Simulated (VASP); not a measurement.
Level of theory: HSE06 screened hybrid (exact exchange on a k-mesh reduced by 3x3x1) with D3 dispersion (Becke-Johnson damping), VASP's PBE PAW potentials (set 64) (plane waves; VASP).

Input for VASP

KPOINTS:
```
kpoints
0
Gamma
 12 12 1
```

### POSCAR
```
PtSe2, 3 layers
1
    3.7486633031    -0.0000000000     0.0000000000
   -1.8743316516     3.2464376790    -0.0000000000
    0.0000000000    -0.0000000000    28.4652338915
Se Pt
6 3
Direct
  0.6666670000   0.3333330000   0.2819138778
  0.3333330000   0.6666670000   0.3730669933
  0.6666670000   0.3333330000   0.4546474534
  0.3333330000   0.6666670000   0.5453525466
  0.6666670000   0.3333330000   0.6269330067
  0.3333330000   0.6666670000   0.7180861222
  0.0000000000   0.0000000000   0.3280084570
  0.0000000000   0.0000000000   0.5000000000
  0.0000000000   0.0000000000   0.6719915430
```

INCAR:
```
LHFCALC  =  .TRUE.
LMAXMIX  =  6   ! l cut-off of mixed one-centre charges
EDIFF  =  1E-5   ! SCF stop (eV)
NKREDX  =  3
LWAVE  =  .FALSE.
LCHARG  =  .FALSE.
GGA  =  PE   ! PBE
ALGO  =  Normal   ! blocked Davidson
PRECFOCK  =  Fast
ISIF  =  0
NELMIN  =  4
ENCUT  =  400   ! plane-wave cut-off (eV)
NELM  =  50
LASPH  =  .TRUE.   ! aspherical one-centre terms
ISMEAR  =  0   ! Gaussian
AEXX  =  0.25
LVHAR  =  .TRUE.
SYMPREC  =  1E-4
IVDW  =  12
HFSCREEN  =  0.2
LREAL  =  .FALSE.   ! projection in real space or not
ISYM  =  3
NKREDY  =  3
SIGMA  =  0.05   ! width (eV)
PREC  =  Normal
SYSTEM  =  PtSe2, 3 layers
```

POTCAR, in this order: Se Pt (PBE.64 set). Program: vasp_std. Read from the step before: WAVECAR.

Output

**stdout**
```
 POSCAR found type information on POSCAR SePt
 POSCAR found :  2 types and       9 ions
 Reading from existing POTCAR
 Reading from existing POTCAR

 -----------------------------------------------------------------------------
|                                                                             |
|     EEEEEEE  RRRRRR   RRRRRR   OOOOOOO  RRRRRR      ###     ###     ###     |
|     E        R     R  R     R  O     O  R     R     ###     ###     ###     |
|     E        R     R  R     R  O     O  R     R     ###     ###     ###     |
|     EEEEE    RRRRRR   RRRRRR   O     O  RRRRRR       #       #       #      |
|     E        R   R    R   R    O     O  R   R                               |
|     E        R    R   R    R   O     O  R    R      ###     ###     ###     |
|     EEEEEEE  R     R  R     R  OOOOOOO  R     R     ###     ###     ###     |
|                                                                             |
|     Unsupported xc functional, please specify VDW_S6, VDW_S8, VDW_A1        |
|     and VDW_A2 in the INCAR file.                                           |
|                                                                             |
|       ---->  I REFUSE TO CONTINUE WITH THIS SICK JOB ... BYE!!! <----       |
|                                                                             |
 -----------------------------------------------------------------------------
```

VASP stops with an error: Unsupported xc functional, please specify VDW_S6, VDW_S8, VDW_A1 and VDW_A2 in the INCAR file. ----> I REFUSE TO CONTINUE WITH THIS SICK JOB ... BYE!!! <----

Exact exchange is summed on a reduced mesh (NKRED).

The cell is a sheet with vacuum, built from PtSe2 (1T layered).
